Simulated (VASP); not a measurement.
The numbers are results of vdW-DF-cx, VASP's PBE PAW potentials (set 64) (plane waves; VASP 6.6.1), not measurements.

A VASP calculation is set up with these files.

**INCAR**
```
# general
SYSTEM    =  Cu3Au
PREC      =  Accurate
ENCUT     =  520
LREAL     =  .False.
LASPH     =  .True.   # aspherical one-centre terms
ICHARG    =  11

# electronic loop
EDIFF     =  1E-7   # SCF stop (eV)
NELM      =  100
ALGO      =  Normal   # blocked Davidson
LMAXMIX   =  6   # l cut-off of mixed one-centre charges

# smearing
ISMEAR    =  0
SIGMA     =  0.05

# functional
GGA       =  CX
LUSE_VDW  =  .True.
AGGAC     =  0.0

# output
LWAVE     =  .False.
LCHARG    =  .False.
LORBIT    =  11   # lm-projected
```

**POSCAR**
```
Cu3Au
7.4622820
  0.5000000215   0.0000000000   0.0000000000
  0.0000000000   0.5000000215   0.0000000000
  0.0000000000   0.0000000000   0.5000000215
Cu Au
3 1
Cartesian
  0.0000000000   0.2500000108   0.2500000108
  0.2500000108   0.0000000000   0.2500000108
  0.2500000108   0.2500000108   0.0000000000
  0.0000000000   0.0000000000   0.0000000000
```

### KPOINTS
```
k-points along high-symmetry lines
15
Line-mode
Reciprocal
  0.000000   0.000000   0.000000 ! GAMMA
  0.000000   0.500000   0.000000 ! X

  0.000000   0.500000   0.000000 ! X
  0.500000   0.500000   0.000000 ! M

  0.500000   0.500000   0.000000 ! M
  0.000000   0.000000   0.000000 ! GAMMA

  0.000000   0.000000   0.000000 ! GAMMA
  0.500000   0.500000   0.500000 ! R

  0.500000   0.500000   0.500000 ! R
  0.000000   0.500000   0.000000 ! X

  0.500000   0.500000   0.500000 ! R
  0.500000   0.500000   0.000000 ! M
```

POTCAR, in this order: Cu Au (PBE.64 set). Program: vasp_std. Read from the step before: CHGCAR.

The run wrote:

### OSZICAR
```
       N       E                     dE             d eps       ncg     rms          rms(c)
DAV:   1     0.365919001680E+03    0.36592E+03   -0.21005E+04  4848   0.281E+03
DAV:   2     0.315475850074E+02   -0.33437E+03   -0.32474E+03  4706   0.450E+02
DAV:   3    -0.140998199232E+01   -0.32958E+02   -0.31585E+02  5508   0.178E+02
DAV:   4    -0.231758883716E+01   -0.90761E+00   -0.88828E+00  5928   0.325E+01
DAV:   5    -0.233474616298E+01   -0.17157E-01   -0.17149E-01  6600   0.344E+00
DAV:   6    -0.233514609477E+01   -0.39993E-03   -0.39992E-03  6680   0.487E-01
DAV:   7    -0.233515286741E+01   -0.67726E-05   -0.67726E-05  6698   0.623E-02
DAV:   8    -0.233515299039E+01   -0.12298E-06   -0.12302E-06  4796   0.820E-03
DAV:   9    -0.233515299223E+01   -0.18435E-08   -0.23668E-08  2988   0.165E-03
   1 F= -.23351530E+01 E0= -.23329345E+01  d E =-.443705E-02
```

### OUTCAR
```
 val. band max:        7.8784672551   @ k =   0.3929   0.3929   0.0000

 cond. band min:       7.9073440852   @ k =   0.4286   0.4286   0.4286



 k-point     1 :       0.0000    0.0000    0.0000
  band No.  band energies     occupation
      1      -1.4689      2.00000
      2       1.8058      2.00000
      3       1.8058      2.00000
      4       2.6420      2.00000
      5       2.6420      2.00000
      6       2.6420      2.00000
      7       3.6569      2.00000
      8       5.1259      2.00000
      9       5.1259      2.00000
     10       5.1259      2.00000
     11       6.0007      2.00000
     12       6.0007      2.00000
     13       6.5963      2.00000
     14       6.6423      2.00000
     15       6.6423      2.00000
     16       6.7462      2.00000
     17       6.7462      2.00000
     18       6.7462      2.00000
     19       6.8994      2.00000
     20       6.8994      2.00000
     21       6.8994      2.00000
     22       9.5468      0.00000
     23       9.5468      0.00000
     24       9.5468      0.00000
     25      14.3393      0.00000
     26      15.9271      0.00000

 k-point     2 :       0.0000    0.0357    0.0000
  band No.  band energies     occupation
      1      -1.4533      2.00000
      2       1.8117      2.00000
      3       1.8136      2.00000
      4       2.6453      2.00000
      5       2.6459      2.00000
      6       2.6459      2.00000
      7       3.6608      2.00000
      8       5.1216      2.00000
      9       5.1291      2.00000
     10       5.1291      2.00000
     11       5.9954      2.00000
     12       6.0026      2.00000
     13       6.5923      2.00000
     14       6.6355      2.00000
     15       6.6381      2.00000
     16       6.7289      2.00000
     17       6.7289      2.00000
     18       6.7462      2.00000
     19       6.8718      2.00000
     20       6.8718      2.00000
     21       6.8994      2.00000
     22       9.4456      0.00000
     23       9.5992      0.00000
...
```

The density is held fixed in this step, so its total energy and stress have no physical meaning. Unless said otherwise, spin-orbit coupling is left out, though it shifts the bands of the heavy elements here.

The compound is Cu3Au in the L1_2 structure. It was relaxed first.
